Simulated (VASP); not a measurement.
Method: LDA (Ceperley-Alder, Perdew-Zunger), VASP's LDA PAW potentials (set 64) (plane waves; VASP).

VASP ran on this input.

POSCAR:
```
AlN
1
    1.5459248454    -2.6776203712     0.0000000000
    1.5459248454     2.6776203712     0.0000000000
    0.0000000000     0.0000000000     4.9514513911
Al N
2 2
Direct
  0.6666670000   0.3333330000   0.5000700257
  0.3333330000   0.6666670000   0.0000700257
  0.6666670000   0.3333330000   0.8819299743
  0.3333330000   0.6666670000   0.3819299743
```

File KPOINTS:
```
Automatic mesh
0
Gamma
7 7 4
0 0 0
```

### INCAR
```
SYSTEM  =  AlN
PREC  =  Accurate; ENCUT  =  520; LREAL  =  .FALSE.
LASPH  =  .TRUE.
EDIFF  =  1E-6; NELM  =  100; ALGO  =  Normal
ISMEAR  =  0; SIGMA  =  0.05
IBRION  =  2; NSW  =  60; ISIF  =  3
EDIFFG  =  -0.02
LWAVE  =  .FALSE.; LCHARG  =  .FALSE.
```

POTCAR, in this order: Al N (LDA.64 set). Program: vasp_std.

The run wrote:

**OSZICAR**
```
       N       E                     dE             d eps       ncg     rms          rms(c)
DAV:   1     0.494296809549E+02    0.49430E+02   -0.77853E+03   576   0.121E+03
DAV:   2    -0.341192534185E+02   -0.83549E+02   -0.77170E+02   864   0.214E+02
DAV:   3    -0.379438268570E+02   -0.38246E+01   -0.38054E+01   760   0.488E+01
DAV:   4    -0.379709132865E+02   -0.27086E-01   -0.27082E-01   652   0.494E+00
DAV:   5    -0.379712473406E+02   -0.33405E-03   -0.33404E-03   740   0.544E-01    0.124E+01
DAV:   6    -0.329606383354E+02    0.50106E+01   -0.18206E+01   680   0.321E+01    0.444E+00
DAV:   7    -0.328988986311E+02    0.61740E-01   -0.57824E-01   648   0.570E+00    0.278E+00
DAV:   8    -0.328450088810E+02    0.53890E-01   -0.78639E-02   620   0.284E+00    0.360E-01
DAV:   9    -0.328409818755E+02    0.40270E-02   -0.12062E-02   728   0.800E-01    0.207E-01
DAV:  10    -0.328411179452E+02   -0.13607E-03   -0.66023E-04   652   0.199E-01    0.103E-01
DAV:  11    -0.328410783953E+02    0.39550E-04   -0.99013E-05   656   0.856E-02    0.194E-02
DAV:  12    -0.328410783143E+02    0.81003E-07   -0.10766E-06   516   0.921E-03
   1 F= -.32841078E+02 E0= -.32841078E+02  d E =-.328411E+02
```

File OUTCAR:
```
------------------------ aborting loop because EDIFF is reached ----------------------------------------
  FORCE on cell =-STRESS in cart. coord.  units (eV):
  Direction    XX          YY          ZZ          XY          YZ          ZX
  --------------------------------------------------------------------------------------
  Total       -0.0306700     -0.0306700     -0.0710710      0.0000000      0.0000000      0.0000000
  in kB       -1.1987391     -1.1987391     -2.7778146      0.0000000      0.0000000      0.0000000
  external PRESSURE =      -1.7250976 kB  Pullay stress =       0.0000000 kB
  volume of cell :       40.99
      direct lattice vectors                 reciprocal lattice vectors
     1.545924845 -2.677620371  0.000000000     0.323430988 -0.186732968  0.000000000
     1.545924845  2.677620371  0.000000000     0.323430988  0.186732968  0.000000000
     0.000000000  0.000000000  4.951451391     0.000000000  0.000000000  0.201960985
  FREE ENERGIE OF THE ION-ELECTRON SYSTEM (eV)
  ---------------------------------------------------
  free  energy   TOTEN  =       -32.8410783143 eV

  energy  without entropy=      -32.8410783143  energy(sigma->0) =      -32.84107831

 reached required accuracy - stopping structural energy minimisation
```
(Selected blocks of OUTCAR.)

OUTCAR:
```
 val. band max:        6.0752695743   @ k =   0.0000   0.0000   0.0000

 cond. band min:      10.4691173901   @ k =   0.0000   0.0000   0.0000


 Fermi energy:         6.3529841940

 k-point     1 :       0.0000    0.0000    0.0000
  band No.  band energies     occupation
      1      -9.0714      2.00000
      2      -6.7920      2.00000
      3      -0.0608      2.00000
      4       5.1944      2.00000
      5       5.1945      2.00000
      6       5.8534      2.00000
      7       5.8534      2.00000
      8       6.0753      2.00000
      9      10.4691      0.00000
     10      12.7825      0.00000
     11      16.7005      0.00000
     12      17.1554      0.00000

 k-point     2 :       0.1429    0.0000    0.0000
  band No.  band energies     occupation
      1      -8.8031      2.00000
      2      -6.6414      2.00000
      3       0.2524      2.00000
      4       4.0765      2.00000
      5       4.8424      2.00000
      6       4.8808      2.00000
      7       5.8007      2.00000
      8       5.9506      2.00000
      9      11.4550      0.00000
     10      13.6568      0.00000
     11      15.5686      0.00000
     12      15.9532      0.00000

 k-point     3 :       0.2857    0.0000    0.0000
  band No.  band energies     occupation
      1      -8.0708      2.00000
      2      -6.3175      2.00000
      3       1.1388      2.00000
      4       2.0641      2.00000
      5       3.1910      2.00000
      6       4.3396      2.00000
      7       5.4579      2.00000
      8       5.5893      2.00000
      9      12.3895      0.00000
     10      13.2426      0.00000
     11      14.0193      0.00000
     12      16.3295      0.00000

 k-point     4 :       0.4286    0.0000    0.0000
  band No.  band energies     occupation
      1      -7.1873      2.00000
      2      -6.2041      2.00000
      3       0.6940      2.00000
      4       1.9999      2.00000
      5       2.3407      2.00000
      6       3.9858      2.00000
...
```

The compound is AlN in the wurtzite structure. It was relaxed first. The start is the result of an earlier pass.
